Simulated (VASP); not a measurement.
Calculation: PBE GGA + U (Dudarev), VASP's PBE PAW potentials (set 64) (plane waves; VASP 6.6.1).

Input for VASP

File KPOINTS:
```
Regular mesh
0
Gamma
12 12 12
0 0 0
```

**POSCAR**
```
WSi2
1
   -1.6154010000     1.6341810000     3.9650620000
    1.6154010000    -1.6341810000     3.9650620000
    1.6154010000     1.6341810000    -3.9650620000
Si W
2 1
Direct
  0.6650000000   0.6650000000   0.0000000000
  0.3350000000   0.3350000000   0.0000000000
 -0.0000000000   0.0165870000   0.0165870000
```

INCAR:
```
SYSTEM = WSi2
PREC = Accurate
ENCUT = 400
EDIFF = 1E-6
NELM = 100
ALGO = Normal
LREAL = .FALSE.
LASPH = .TRUE.
ISMEAR = 1
SIGMA = 0.1
GGA = PE
LMAXMIX = 6
LWAVE = .FALSE.
LCHARG = .FALSE.
ISIF = 2
LDAU = .TRUE.
LDAUTYPE = 2
LDAUL = -1 2
LDAUU = 0 3.0
LDAUJ = 0 0
LDAUPRINT = 1
LORBIT = 10
```

POTCAR, in this order: Si W_sv (PBE.64 set). Program: vasp_std.

Unless said otherwise, spin-orbit coupling is left out, though it shifts the bands of the heavy elements here.

Question: What does the run give for the energy per atom (σ→0), pressure, largest force, band gap (on the k-mesh)?

Answer: 
- energy per atom (σ→0) = -7.134 eV/atom
- band gap (on the k-mesh) = none (metal, semimetal or under 0.01 eV)
- pressure = -14.6 kbar
- largest force = 0.518 eV/Å

**OSZICAR**
```
...
DAV:   6    -0.214761728860E+02    0.10041E+01   -0.65912E+00 10136   0.185E+01    0.707E+00
DAV:   7    -0.214160680965E+02    0.60105E-01   -0.33363E-01  9758   0.367E+00    0.418E+00
DAV:   8    -0.214015064760E+02    0.14562E-01   -0.56699E-02 11151   0.184E+00    0.336E-01
DAV:   9    -0.214019479235E+02   -0.44145E-03   -0.18331E-03 10213   0.337E-01    0.214E-01
DAV:  10    -0.214023128632E+02   -0.36494E-03   -0.84664E-04 10640   0.246E-01    0.441E-02
DAV:  11    -0.214023088840E+02    0.39792E-05   -0.63149E-05 10346   0.627E-02    0.164E-02
DAV:  12    -0.214023097127E+02   -0.82867E-06   -0.37733E-06 10397   0.139E-02
   1 F= -.21402310E+02 E0= -.21402164E+02  d E =-.438599E-03
```

The compound is WSi2 in a distorted MoSi2 type structure: the cell is slightly strained to orthorhombic and the W atom is moved off its symmetric site on purpose, hence the large force. The cell was not relaxed at this level. The run is one of a series of settings (LDAU = .TRUE., LDAUJ = 0 0, LDAUL = -1 2, LDAUTYPE = 2, LDAUU = 0 3.0 against the base run), some of them coarse on purpose.
